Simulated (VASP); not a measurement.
VASP runs on TePb (space group Fm-3m) share one base input (PBE GGA, plane waves, VASP's PBE PAW potentials (set 64)) and change the settings named in each case.

KPOINTS:
```
kpoints
0
G
 9 9 9
0 0 0
```

**INCAR**
```
SYSTEM = TePb
PREC = Accurate
ENCUT = 300
EDIFF = 1E-6
NELM = 100
ALGO = Normal
LREAL = .FALSE.
LASPH = .TRUE.
ISMEAR = 0
SIGMA = 0.01
GGA = PE
LMAXMIX = 4
LWAVE = .FALSE.
LCHARG = .FALSE.
ISIF = 2
```

### POSCAR
```
TePb
3.2708950
  0.0000000000   1.0000000000   1.0000000000
  1.0000000000   0.0000000000   1.0000000000
  1.0000000000   1.0000000000   0.0000000000
Te Pb
1 1
Direct
  0.0000000000   0.0000000000   0.0000000000
  0.5000000000   0.5000000000   0.5000000000
```

POTCAR, in this order: Te Pb_d (PBE.64 set). Program: vasp_std.

| change | E (eV/atom) | P (GPa) | gap on the mesh (eV) |
|---|---|---|---|
| base run | -3.7601 | 0.16 | 0.97 |
| GGA = PS | -4.1211 | -2.14 | 0.91 |
| GGA_COMPAT = .FALSE., LNONCOLLINEAR = .TRUE., LSORBIT = .TRUE., MAGMOM = 0.0 0.0 0.0 0.0 0.0 0.0, program vasp_ncl | -4.0247 | 0.12 | 0.30 |
| KPOINTS 2×2×2 Γ-centred mesh | … | … | … |

Q: Some entries are withheld; supply them.

A: 
- KPOINTS 2×2×2 Γ-centred mesh, E (eV/atom): -2.9789
- KPOINTS 2×2×2 Γ-centred mesh, P (GPa): 6.70
- KPOINTS 2×2×2 Γ-centred mesh, gap on the mesh (eV): 0.66

The band edges of TePb lie at L, which the 9×9×9 Γ-centred mesh misses, so the gaps read on it are too wide. The 2×2×2 mesh contains L, but is far too coarse for a converged energy, pressure or density, so its gap isn't converged either.

Energies of different potentials or functionals have different zeros.

The structure comes from a computed database's TePb entry (Fm-3m); how it stands against other phases isn't given here. The cell was not relaxed at this level.
